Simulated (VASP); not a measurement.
Here is a VASP 6.6.1 calculation.

File POSCAR:

```
LuAsO4
1.0
    0.0000000000      6.9576231463      0.0000000000
   -6.9576231463      0.0000000000      0.0000000000
    3.4788115732     -3.4788115732      9.3506181679
As Lu O
6 6 24
Direct
    0.5000000000      0.5000000000      0.0000000000
    0.1666666667      0.1666666667      0.3333333333
    0.8333333333      0.8333333333      0.6666666667
    0.0833333333      0.5833333333      0.1666666667
    0.7500000000      0.2500000000      0.5000000000
    0.4166666667      0.9166666667      0.8333333333
    0.5833333333      0.0833333333      0.1666666667
    0.2500000000      0.7500000000      0.5000000000
    0.9166666667      0.4166666667      0.8333333333
    0.6666666667      0.6666666667      0.3333333333
    0.3333333333      0.3333333333      0.6666666667
    0.0000000000      0.0000000000      0.0000000000
    0.2578823643      0.4408649049      0.8817298098
    0.9245490310      0.1075315716      0.2150631432
    0.5912156977      0.7741982383      0.5483964765
    0.3254509690      0.6424684284      0.2849368568
    0.9921176357      0.3091350951      0.6182701902
    0.6587843023      0.9758017617      0.9516035235
    0.9594858878      0.6424684284      0.2849368568
    0.6261525545      0.3091350951      0.6182701902
    0.2928192212      0.9758017617      0.9516035235
    0.2905141122      0.1075315716      0.2150631432
    0.9571807788      0.7741982383      0.5483964765
    0.6238474455      0.4408649049      0.8817298098
    0.2258017617      0.0428192212      0.4516035235
    0.8924684284      0.7094858878      0.7849368568
    0.5591350951      0.3761525545      0.1182701902
    0.0241982383      0.3412156977      0.0483964765
    0.6908649049      0.0078823643      0.3817298098
    0.3575315716      0.6745490310      0.7150631432
    0.0241982383      0.7071807788      0.0483964765
    0.6908649049      0.3738474455      0.3817298098
    0.3575315716      0.0405141122      0.7150631432
    0.5591350951      0.7421176357      0.1182701902
    0.2258017617      0.4087843023      0.4516035235
    0.8924684284      0.0754509690      0.7849368568
```

File INCAR.step1:

```
SYSTEM = LuAsO4
PREC     = Accurate       ! precision mode
ENCUT    = 520            ! plane-wave cutoff, eV
ISMEAR   = 0              ! smearing method
SIGMA    = 0.02           ! smearing width, eV
LREAL    = Auto         
LASPH    = .TRUE.         ! aspherical terms in the spheres
NELM     = 100            ! most SCF steps
NBANDS   = 186            ! bands
GGA      = PE             ! functional
ALGO     = Normal         ! electronic algorithm
EDIFF    = 1E-4           ! SCF threshold, eV
LWAVE    = .TRUE.         ! write WAVECAR
LCHARG   = .FALSE.        ! write CHGCAR
```

INCAR.step2

```
SYSTEM = LuAsO4
PREC     = Accurate       ! precision mode
ENCUT    = 520            ! plane-wave cutoff, eV
EDIFF    = 1E-6           ! SCF threshold, eV
ISMEAR   = 0              ! smearing method
SIGMA    = 0.02           ! smearing width, eV
LREAL    = Auto         
LASPH    = .TRUE.         ! aspherical terms in the spheres
NELM     = 100            ! most SCF steps
ALGO     = Normal         ! electronic algorithm
ISIF     = 2              ! what is computed and relaxed
LWAVE    = .FALSE.        ! write WAVECAR
LCHARG   = .FALSE.        ! write CHGCAR
METAGGA  = R2SCAN         ! meta-GGA
LMIXTAU  = .TRUE.       
NBANDS   = 186            ! bands
ISTART   = 1
```

The input KPOINTS:

```
regular mesh
0
G
  2 2 2
  0 0 0
```

Potentials or basis: VASP PAW PBE potentials, release 64 (As, Lu, O).

The run is started by

```bash
$ cat potpaw_PBE.64/As/POTCAR potpaw_PBE.64/Lu/POTCAR potpaw_PBE.64/O/POTCAR > POTCAR
$ cp INCAR.step1 INCAR
$ mpirun -np 1 vasp_std > vasp.out
$ cp INCAR.step2 INCAR
$ mpirun -np 1 vasp_std > vasp.out
```

**Question.** Predict the largest force.

**Answer.** 0.268 eV/Å.

**Question.** Estimate the pressure.

**Answer.** 2.1 GPa.

**Question.** What does it give for the band gap on the k mesh?

**Answer.** 4.70 eV.

Stress tensor (GPa, compression positive):
```
1.82 0.00 0.00
0.00 1.82 0.00
0.00 0.00 2.67
```

Caveat: the k mesh is coarse (spacing up to 0.48 Å⁻¹), so the values aren't converged; the PAW data sets were made with another functional, which shifts forces and pressure a little; spin-orbit coupling is left out, which moves the levels of the heavy elements.

Time and hardware: the r2SCAN single point behind this (36 atoms in its input) needed 29 min (wall time) on one MPI rank of AMD EPYC 9R45 (Zen 5). The host was shared, so the time is rough.
